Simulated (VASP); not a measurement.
A run of VASP 6.6.1 is set up as follows.

Contents of INCAR:

```
SYSTEM = KAs4PIO6
ALGO     = Fast           ! electronic algorithm
EDIFF    = 1E-7           ! SCF threshold, eV
ENCUT    = 520            ! plane-wave cutoff, eV
ISIF     = 2              ! what is computed and relaxed
ISMEAR   = -1             ! smearing method
LASPH    = .TRUE.         ! aspherical terms in the spheres
LCHARG   = .FALSE.        ! write CHGCAR
LREAL    = .FALSE.        ! projectors in reciprocal space
LWAVE    = .FALSE.        ! write WAVECAR
NBANDS   = 50             ! bands
NELM     = 100            ! most SCF steps
PREC     = Accurate       ! precision mode
SIGMA    = 0.1            ! smearing width, eV
```

File KPOINTS:

```
k-points
0
G
  3 3 2
  0 0 0
```

POSCAR

```
KAs4PIO6
1.0
    2.6796590000      4.8978340000      0.0899110000
   -2.8523600000      4.9975430000      0.0746840000
    0.0264360000      0.1649910000      9.6914830000
I As O K P
1 4 6 1 1
Direct
    0.0413242813      0.9808790449      0.0191848370
    0.3381812914      0.3658657076      0.2488715574
    0.6512052884      0.6926311270      0.2256472016
    0.3387506575      0.3549596625      0.7617829781
    0.6778449184      0.6627590311      0.7867723433
    0.4645773709      0.5600266542      0.3299929797
    0.4869037212      1.0323325851      0.2982763601
   -0.0432759099      0.5084951299      0.3188776713
    1.0225991032      0.5205646327      0.6552369996
    0.5426717438     -0.0144891050      0.7250202002
    0.5579298768      0.5349666114      0.6698270554
    0.0365700409     -0.0072844448      0.5055568877
    0.5030889475      0.3879935912      0.0016861048
```

Potentials or basis: VASP PAW LDA potentials, release 64 (I, As, O, K_sv, P).

Run with:

```sh
$ cat potpaw_LDA.64/I/POTCAR potpaw_LDA.64/As/POTCAR potpaw_LDA.64/O/POTCAR potpaw_LDA.64/K_sv/POTCAR potpaw_LDA.64/P/POTCAR > POTCAR
$ mpirun -np 1 vasp_std > vasp.out
```

(1) Predict the band gap on the k mesh.

(2) Estimate the largest force.

(3) What does it give for the pressure?

Answers

(1) none (metal or under the smearing width).

(2) 3.197 eV/Å.

(3) 1.1 GPa.

Caveat: the k mesh is coarse (spacing up to 0.44 Å⁻¹), so the values aren't converged; an odd number of electrons without spin polarisation forces a metal; a magnetic or distorted state may lie lower.

Timing: the LDA single point behind this (13 atoms in its input) took 3.1 min of wall time on one MPI rank of Intel Xeon 6975P-C (Granite Rapids). The host was shared with other jobs, which can slow a run.
